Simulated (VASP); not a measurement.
# A VASP study of BaY (PW91): structure first, properties next

What structure does BaY take at this level, and what are its properties? The steps: rough relaxation of the start cell, full relaxation (PW91), second relaxation, density, ELF and potential (PW91), band structure (PW91), density of states (PW91), band structure (PW91 + SOC), zone-centre phonons (PW91), volume scan with PW91, fit for PW91 and bands along the symmetry lines (PW91), changed input. The cell is invented: other elements were put on sites of a known structure type. It may not be a known or stable phase.

Program: VASP 6.6.1. Level of theory: PW91; plane waves and PAW (Ba_sv, Y_sv), in the first sound run; inputs show where later runs differ. Results are calculated unless marked as measured.

### 1. Starting point

Before any relaxation, the start is as follows. It takes space group P4/nmm (No. 129, tetragonal). Conventional cell: a = 4.459 Å, b = 4.459 Å, c = 5.841 Å, α = 90.00°, β = 90.00°, γ = 90.00°. Nearest to Ba lie 4 Y at 2.84 Å. Y has 4 Ba at 2.84 Å and 4 Y at 3.15 Å nearest. Farther neighbours are not listed.

Coordinates:

```cif
data_structure
_symmetry_space_group_name_H-M 'P4/nmm:1'
_symmetry_Int_Tables_number 129
_cell_length_a 4.4588
_cell_length_b 4.4588
_cell_length_c 5.8412
_cell_angle_alpha 90.000
_cell_angle_beta 90.000
_cell_angle_gamma 90.000
_cell_volume 116.13
loop_
_atom_site_label
_atom_site_type_symbol
_atom_site_symmetry_multiplicity
_atom_site_Wyckoff_symbol
_atom_site_fract_x
_atom_site_fract_y
_atom_site_fract_z
_atom_site_occupancy
Ba1 Ba 2 c 0.50000 0.00000 0.30000 1
Y1 Y 2 a 0.00000 0.00000 0.00000 1
```

### 2. Rough relaxation of the start cell

The start is only an estimate, so a cheap relaxation brings it near a minimum before any careful run. PW91 is the forerunner of PBE and gives much the same.

File INCAR:

```
SYSTEM = BaY
PREC = Normal
ENCUT = 400
EDIFF = 1E-05
NELM = 60
ISMEAR = 1
SIGMA = 0.2
LREAL = .FALSE.
ALGO = Fast
GGA = 91
NBANDS = 27
LORBIT = 11
LWAVE = .FALSE.
LCHARG = .FALSE.
KPAR = 2
IBRION = 2
NSW = 40
ISIF = 3
EDIFFG = -0.04
```

File POSCAR:

```
BaY
1.0
    4.4587797100      0.0000000000      0.0000000000
    0.0000000000      4.4587797100      0.0000000000
    0.0000000000      0.0000000000      5.8411962200
Ba Y
2 2
Direct
    0.5000000000      0.0000000000      0.3000000100
    0.0000000000      0.5000000000      0.6999999900
    0.0000000000      0.0000000000      0.0000000000
    0.5000000000      0.5000000000      0.0000000000
```

File KPOINTS:

```
Automatic mesh
0
Gamma
4 4 3
0 0 0
```

Potentials, in the order of the species: Ba_sv and Y_sv (PBE family, release 64).

Started as:

```
$ mpirun -np 2 vasp_std
```

What it wrote:

```text
[banner, memory and clock lines left out]
running    2 mpi-ranks, on    1 nodes
 distrk:  each k-point on    1 cores,    2 groups
 distr:  one band on    1 cores,    1 groups

 POSCAR found type information on POSCAR BaY
 POSCAR found :  2 types and       4 ions
|                                                                             |
|               ----> ADVICE to this user running VASP <----                  |
|                                                                             |
|     You enforced a specific xc type in the INCAR file but a different       |
|     [... a line on the potential file left out ...]
|     I HOPE YOU KNOW WHAT YOU ARE DOING!                                     |
|                                                                             |

 LDA part: xc-table for (Slater(with rela. corr.)+CA(PZ))
 , standard interpolation
 POSCAR, INCAR and KPOINTS ok, starting setup
 FFT: planning ... GRIDC
 FFT: planning ... GRID_SOFT
 FFT: planning ... GRID
 WAVECAR not read
 entering main loop
       N       E                     dE             d eps       ncg     rms          rms(c)
DAV:   1     0.253319549785E+03    0.25332E+03   -0.18178E+04   648   0.122E+03
DAV:   2     0.505975013768E+01   -0.24826E+03   -0.24468E+03   895   0.293E+02
DAV:   3    -0.104003685827E+02   -0.15460E+02   -0.15161E+02   960   0.584E+01
DAV:   4    -0.113491695385E+02   -0.94880E+00   -0.94216E+00  1016   0.128E+01
DAV:   5    -0.113690081433E+02   -0.19839E-01   -0.19810E-01   892   0.170E+00    0.410E+01
RMM:   6    -0.106187630759E+02    0.75025E+00   -0.10927E+00   697   0.459E+00    0.230E+01
RMM:   7    -0.105405288290E+02    0.78234E-01   -0.16079E+00   788   0.548E+00    0.176E+00
RMM:   8    -0.105234617194E+02    0.17067E-01   -0.21577E-01   760   0.218E+00    0.736E-01
RMM:   9    -0.105291477898E+02   -0.56861E-02   -0.69583E-02   954   0.951E-01    0.482E-01
RMM:  10    -0.105307442088E+02   -0.15964E-02   -0.23292E-02   959   0.526E-01    0.333E-01
RMM:  11    -0.105312001351E+02   -0.45593E-03   -0.93737E-03   986   0.307E-01    0.171E-01
RMM:  12    -0.105315199275E+02   -0.31979E-03   -0.47727E-03   908   0.261E-01    0.677E-02
RMM:  13    -0.105317960808E+02   -0.27615E-03   -0.31281E-03   892   0.150E-01    0.684E-02
WARNING in EDDRMM: call to ZHEGV failed, returncode =   8  4     17
RMM:  14    -0.105319912166E+02   -0.19514E-03   -0.22264E-03   776   0.110E-01    0.482E-02
RMM:  15    -0.105321383351E+02   -0.14712E-03   -0.16325E-03   685   0.931E-02    0.243E-02
RMM:  16    -0.105322586211E+02   -0.12029E-03   -0.13112E-03   571   0.723E-02    0.293E-02
RMM:  17    -0.105323528681E+02   -0.94247E-04   -0.10489E-03   512   0.619E-02    0.306E-02
RMM:  18    -0.105324376745E+02   -0.84806E-04   -0.91517E-04   506   0.569E-02    0.457E-02
RMM:  19    -0.105325013121E+02   -0.63638E-04   -0.76199E-04   527   0.603E-02    0.233E-02
RMM:  20    -0.105325630268E+02   -0.61715E-04   -0.70427E-04   485   0.501E-02    0.165E-02
RMM:  21    -0.105326151678E+02   -0.52141E-04   -0.59815E-04   350   0.438E-02    0.169E-02
RMM:  22    -0.105326653418E+02   -0.50174E-04   -0.57374E-04   321   0.406E-02    0.199E-02
RMM:  23    -0.105327070419E+02   -0.41700E-04   -0.49426E-04   452   0.418E-02    0.152E-02
RMM:  24    -0.105327481719E+02   -0.41130E-04   -0.48422E-04   389   0.395E-02    0.125E-02
RMM:  25    -0.105327832936E+02   -0.35122E-04   -0.42040E-04   364   0.368E-02    0.119E-02
RMM:  26    -0.105328181344E+02   -0.34841E-04   -0.41513E-04   321   0.347E-02    0.126E-02
RMM:  27    -0.105328486194E+02   -0.30485E-04   -0.36958E-04   272   0.328E-02    0.142E-02
RMM:  28    -0.105328783925E+02   -0.29773E-04   -0.36230E-04   323   0.324E-02    0.136E-02
RMM:  29    -0.105329048085E+02   -0.26416E-04   -0.32635E-04   269   0.311E-02    0.148E-02
RMM:  30    -0.105329310194E+02   -0.26211E-04   -0.32345E-04   267   0.303E-02    0.153E-02
RMM:  31    -0.105329541438E+02   -0.23124E-04   -0.29122E-04   263   0.293E-02    0.165E-02
RMM:  32    -0.105329771520E+02   -0.23008E-04   -0.28917E-04   274   0.289E-02    0.169E-02
RMM:  33    -0.105329978453E+02   -0.20693E-04   -0.26381E-04   254   0.278E-02    0.180E-02
RMM:  34    -0.105330184958E+02   -0.20651E-04   -0.26277E-04   257   0.271E-02    0.190E-02
RMM:  35    -0.105330372469E+02   -0.18751E-04   -0.24312E-04   249   0.265E-02    0.197E-02
RMM:  36    -0.105330556838E+02   -0.18437E-04   -0.23873E-04   258   0.259E-02    0.206E-02
RMM:  37    -0.105330724119E+02   -0.16728E-04   -0.22015E-04   247   0.251E-02    0.214E-02
RMM:  38    -0.105330888344E+02   -0.16422E-04   -0.21646E-04   250   0.247E-02    0.220E-02
RMM:  39    -0.105331040536E+02   -0.15219E-04   -0.20406E-04   249   0.244E-02    0.223E-02
RMM:  40    -0.105331189742E+02   -0.14921E-04   -0.19941E-04   245   0.238E-02    0.231E-02
RMM:  41    -0.105331329542E+02   -0.13980E-04   -0.18904E-04   242   0.231E-02    0.245E-02
RMM:  42    -0.105331464435E+02   -0.13489E-04   -0.18449E-04   244   0.230E-02    0.247E-02
RMM:  43    -0.105331591305E+02   -0.12687E-04   -0.17464E-04   241   0.224E-02    0.252E-02
[...]
RMM:  49    -0.105332259629E+02   -0.99567E-05   -0.14362E-04   237   0.204E-02    0.281E-02
RMM:  50    -0.105332357125E+02   -0.97495E-05   -0.14129E-04   266   0.204E-02    0.281E-02
RMM:  51    -0.105332447429E+02   -0.90305E-05   -0.13342E-04   257   0.202E-02    0.276E-02
RMM:  52    -0.105332537189E+02   -0.89760E-05   -0.13235E-04   247   0.199E-02    0.277E-02
RMM:  53    -0.105332625062E+02   -0.87873E-05   -0.12833E-04   233   0.193E-02    0.284E-02
RMM:  54    -0.105332707101E+02   -0.82038E-05   -0.12190E-04   228   0.190E-02    0.286E-02
RMM:  55    -0.105332788360E+02   -0.81260E-05   -0.12248E-04   250   0.192E-02    0.284E-02
RMM:  56    -0.105332866254E+02   -0.77893E-05   -0.11522E-04   225   0.182E-02    0.297E-02
RMM:  57    -0.105332942449E+02   -0.76195E-05   -0.11548E-04   231   0.182E-02    0.300E-02
RMM:  58    -0.105333015709E+02   -0.73260E-05   -0.11103E-04   223   0.179E-02    0.302E-02
RMM:  59    -0.105333085690E+02   -0.69981E-05   -0.10739E-04   222   0.177E-02    0.303E-02
RMM:  60    -0.105333155929E+02   -0.70239E-05   -0.10630E-04   227   0.176E-02
|                                                                             |
|           W    W    AA    RRRRR   N    N  II  N    N   GGGG   !!!           |
|           W    W   A  A   R    R  NN   N  II  NN   N  G    G  !!!           |
|           W    W  A    A  R    R  N N  N  II  N N  N  G       !!!           |
|           W WW W  AAAAAA  RRRRR   N  N N  II  N  N N  G  GGG   !            |
[...]
RMM:  27    -0.136531645090E+02   -0.23832E-02   -0.32787E-02   658   0.395E-01    0.511E-01
RMM:  28    -0.136544863455E+02   -0.13218E-02   -0.23159E-02   743   0.389E-01    0.449E-01
RMM:  29    -0.136564531064E+02   -0.19668E-02   -0.27656E-02   603   0.360E-01    0.448E-01
RMM:  30    -0.136574828386E+02   -0.10297E-02   -0.17455E-02   575   0.341E-01    0.456E-01
RMM:  31    -0.136595358187E+02   -0.20530E-02   -0.22096E-02   429   0.324E-01    0.475E-01
RMM:  32    -0.136650291003E+02   -0.54933E-02   -0.30598E-02   743   0.341E-01    0.343E-01
RMM:  33    -0.136795091341E+02   -0.14480E-01   -0.10367E-01   583   0.320E-01    0.411E-01
RMM:  34    -0.136920014081E+02   -0.12492E-01   -0.11175E-01   737   0.336E-01    0.366E-01
RMM:  35    -0.136999359419E+02   -0.79345E-02   -0.70194E-02   533   0.298E-01    0.399E-01
RMM:  36    -0.137033236830E+02   -0.33877E-02   -0.33526E-02   434   0.279E-01    0.416E-01
RMM:  37    -0.137051955304E+02   -0.18718E-02   -0.23572E-02   570   0.270E-01    0.430E-01
RMM:  38    -0.137061748171E+02   -0.97929E-03   -0.15728E-02   380   0.256E-01    0.444E-01
RMM:  39    -0.137073248914E+02   -0.11501E-02   -0.19717E-02   595   0.262E-01    0.401E-01
RMM:  40    -0.137080895446E+02   -0.76465E-03   -0.14248E-02   581   0.245E-01    0.394E-01
RMM:  41    -0.137091290139E+02   -0.10395E-02   -0.18603E-02   606   0.251E-01    0.345E-01
RMM:  42    -0.137098478675E+02   -0.71885E-03   -0.13642E-02   573   0.233E-01    0.331E-01
RMM:  43    -0.137108456724E+02   -0.99780E-03   -0.17048E-02   584   0.229E-01    0.312E-01
RMM:  44    -0.137115254384E+02   -0.67977E-03   -0.13236E-02   581   0.220E-01    0.301E-01
RMM:  45    -0.137123340052E+02   -0.80857E-03   -0.15661E-02   597   0.222E-01    0.283E-01
RMM:  46    -0.137129138507E+02   -0.57985E-03   -0.12310E-02   564   0.206E-01    0.283E-01
RMM:  47    -0.137137348352E+02   -0.82098E-03   -0.14441E-02   476   0.196E-01    0.291E-01
RMM:  48    -0.137142286958E+02   -0.49386E-03   -0.11354E-02   516   0.190E-01    0.294E-01
RMM:  49    -0.137149619228E+02   -0.73323E-03   -0.13569E-02   356   0.183E-01    0.295E-01
RMM:  50    -0.137153722970E+02   -0.41037E-03   -0.10339E-02   479   0.180E-01    0.297E-01
RMM:  51    -0.137160422385E+02   -0.66994E-03   -0.12932E-02   325   0.173E-01    0.298E-01
RMM:  52    -0.137162489759E+02   -0.20674E-03   -0.90887E-03   586   0.181E-01    0.284E-01
RMM:  53    -0.137168557146E+02   -0.60674E-03   -0.12380E-02   514   0.168E-01    0.288E-01
WARNING in EDDRMM: call to ZHEGV failed, returncode =   8  4     21
RMM:  54    -0.137170389254E+02   -0.18321E-03   -0.81153E-03   337   0.162E-01    0.290E-01
RMM:  55    -0.137176064275E+02   -0.56750E-03   -0.11907E-02   414   0.159E-01    0.298E-01
RMM:  56    -0.137176951070E+02   -0.88680E-04   -0.73375E-03   404   0.156E-01    0.297E-01
RMM:  57    -0.137182005334E+02   -0.50543E-03   -0.11515E-02   497   0.154E-01    0.300E-01
RMM:  58    -0.137182586775E+02   -0.58144E-04   -0.68020E-03   310   0.147E-01    0.303E-01
RMM:  59    -0.137187560218E+02   -0.49734E-03   -0.11231E-02   302   0.144E-01    0.305E-01
RMM:  60    -0.137187400685E+02    0.15953E-04   -0.61385E-03   404   0.143E-01
|                                                                             |
|           W    W    AA    RRRRR   N    N  II  N    N   GGGG   !!!           |
|           W    W   A  A   R    R  NN   N  II  NN   N  G    G  !!!           |
|           W    W  A    A  R    R  N N  N  II  N N  N  G       !!!           |
|           W WW W  AAAAAA  RRRRR   N  N N  II  N  N N  G  GGG   !            |
|           WW  WW  A    A  R   R   N   NN  II  N   NN  G    G                |
|           W    W  A    A  R    R  N    N  II  N    N   GGGG   !!!           |
|                                                                             |
|     The electronic self-consistency was not achieved in the given           |
|     number of steps (NELM). The forces and other quantities evaluated       |
|     might not be reliable so examine the results carefully. If you find     |
|     spurious results, we suggest increasing NELM, if you were close to      |
|     convergence or switching to a different ALGO or adjusting the           |
|     density mixing parameters otherwise.                                    |
|                                                                             |

   2 F= -.13718740E+02 E0= -.13715156E+02  d E =-.318542E+01
[...]
|     The electronic self-consistency was not achieved in the given           |
[... from here on, the cycles between the ionic steps are left out ...]
   3 F= -.13926325E+02 E0= -.13925877E+02  d E =-.339301E+01
   4 F= -.13926113E+02 E0= -.13930721E+02  d E =-.339280E+01
   5 F= -.13950154E+02 E0= -.13951910E+02  d E =-.341684E+01
   6 F= -.14101322E+02 E0= -.14102020E+02  d E =-.151168E+00
   7 F= -.14514334E+02 E0= -.14518447E+02  d E =-.564179E+00
[...]
WARNING in EDDRMM: call to ZHEGV failed, returncode =   6  3     17
[...]
WARNING in EDDRMM: call to ZHEGV failed, returncode =   8  4     21
   8 F= -.14930207E+02 E0= -.14920061E+02  d E =-.980052E+00
[...]
WARNING in EDDRMM: call to ZHEGV failed, returncode =   6  3     18
   9 F= -.15059680E+02 E0= -.15050540E+02  d E =-.129474E+00
[...]
WARNING in EDDRMM: call to ZHEGV failed, returncode =   6  3     17
  10 F= -.15303920E+02 E0= -.15297409E+02  d E =-.373713E+00
[...]
WARNING in EDDRMM: call to ZHEGV failed, returncode =   6  3     18
[...]
|     The electronic self-consistency was not achieved in the given           |
  11 F= -.15183758E+02 E0= -.15175874E+02  d E =-.253551E+00
  12 F= -.15351476E+02 E0= -.15345350E+02  d E =-.421269E+00
  13 F= -.15351685E+02 E0= -.15345736E+02  d E =-.421479E+00
  14 F= -.15361839E+02 E0= -.15357219E+02  d E =-.101538E-01
  15 F= -.15368979E+02 E0= -.15366713E+02  d E =-.172944E-01
  16 F= -.15369099E+02 E0= -.15366657E+02  d E =-.174144E-01
  17 F= -.15371609E+02 E0= -.15369193E+02  d E =-.250977E-02
 trial-energy change:   -0.002510  1 .order   -0.002553   -0.003119   -0.001987
 step:   3.4772(harm=  3.4772)  dis= 0.00597  next Energy=   -15.373398 (dE=-0.430E-02)
 bond charge predicted
       N       E                     dE             d eps       ncg     rms          rms(c)
DAV:   1    -0.154146630313E+02   -0.43061E-01   -0.26614E+00   660   0.917E+00    0.114E+00
RMM:   2    -0.153825456947E+02    0.32117E-01   -0.61677E-02   696   0.141E+00    0.610E-01
RMM:   3    -0.153714937696E+02    0.11052E-01   -0.62626E-02   764   0.123E+00    0.234E-01
RMM:   4    -0.153724334314E+02   -0.93966E-03   -0.10634E-02   819   0.431E-01    0.201E-01
RMM:   5    -0.153727447527E+02   -0.31132E-03   -0.37073E-03   927   0.191E-01    0.181E-01
RMM:   6    -0.153730406736E+02   -0.29592E-03   -0.20208E-03   805   0.175E-01    0.477E-02
RMM:   7    -0.153730986119E+02   -0.57938E-04   -0.12913E-03   842   0.108E-01    0.190E-02
RMM:   8    -0.153731513331E+02   -0.52721E-04   -0.62725E-04   726   0.651E-02    0.246E-02
RMM:   9    -0.153731797420E+02   -0.28409E-04   -0.32151E-04   628   0.471E-02    0.801E-03
RMM:  10    -0.153732037156E+02   -0.23974E-04   -0.23201E-04   543   0.354E-02    0.113E-02
RMM:  11    -0.153732190676E+02   -0.15352E-04   -0.18589E-04   517   0.289E-02    0.366E-03
RMM:  12    -0.153732319013E+02   -0.12834E-04   -0.14354E-04   370   0.223E-02    0.458E-03
RMM:  13    -0.153732433181E+02   -0.11417E-04   -0.12716E-04   314   0.199E-02    0.434E-03
RMM:  14    -0.153732520974E+02   -0.87793E-05   -0.10004E-04   284   0.181E-02    0.392E-03
RMM:  15    -0.153732606181E+02   -0.85207E-05   -0.96070E-05   306   0.175E-02
  18 F= -.15373261E+02 E0= -.15370633E+02  d E =-.416115E-02
 curvature:  -2.48 expect dE=-0.511E-03 dE for cont linesearch -0.203E-05
 trial: gam= 0.08886 g(F)=  0.130E-03 g(S)=  0.770E-04 ort =-0.537E-04 (trialstep = 0.170E+01)
 search vector abs. value=  0.225E-03
 reached required accuracy - stopping structural energy minimisation
```

Run time: 8 min. Hardware: 2 MPI ranks of AMD EPYC 7R43, shared host; peak memory 0.29 GiB.

Lines that name or quote the potential files are left out of all logs, and their timing lines are given in words.

(Continued in part 2 of 8.)

[Lines on the potential files, build, host, timing and source positions are cut from VASP's logs without a mark.]

[Logs are printed without paths, hosts, clocks, repeated set-up lines and the standing remarks that a program may print on its own settings, such as how far it seeks lower states.]

[Hosts, paths, dates, database ids (printed as entryN), source tags and the programs' standing remarks are cut or masked in the printed files.]

[A measured line is paired with the nearest computed mode of its activity, which favours agreement.]

[In band tables of VASP the shares of atoms and orbitals are scaled to a sum of 1 inside the atoms' spheres.]
